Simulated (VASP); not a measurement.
## MoSe2 (space group R3m): computed properties

Computed with PBEsol GGA, VASP's PBE PAW potentials (set 64) (plane waves; VASP 6.6.1).

| Property | Value |
|---|---|
| space group | R3m (160) |
| cell | a = 3.272 Å, b = 3.272 Å, c = 19.575 Å, α = 90.00°, β = 90.00°, γ = 120.00° |
| volume per atom | 20.17 Å³/atom |
| band gap (over mesh and band path) | 0.88 eV |
| smallest direct gap (over mesh and band path) | 1.57 eV |
| band-edge character | indirect, T to Γ-S0 at 0.55 |
| density | 6.97 g/cm³ |

MoSe$_{2}$ is modelled in the trigonal space group R3m, hexagonal axes (No. 160), Pearson symbol hR3. Lattice parameters: a = b = 3.272 Å, c = 19.575 Å, α = β = 90.00°, γ = 120.00°. Mo on 3a sees 6 Se at 2.517 Å (trigonal prismatic). Se1 on 3a sees 3 Mo at 2.517 Å (trigonal pyramidal). Se2 on 3a has 3 Mo at 2.519 Å (trigonal pyramidal). (Neighbours: up to the widest gap in distance over summed covalent radii, below 1.35, at either atom; cation-cation and far metal-metal contacts left out.)
(The calculation used a cell of 3 atoms; values per cell refer to that cell.)

Without a dispersion term in the relaxation, distances and binding between the weakly bound layers, chains or molecules are unreliable, and so is what depends on them.

The structure comes from a computed database's MoSe2 entry (R3m); how it stands against other phases isn't given here. It was relaxed first, which changed the volume by -8 %. Symmetry was kept, so distortions that lower it aren't found.
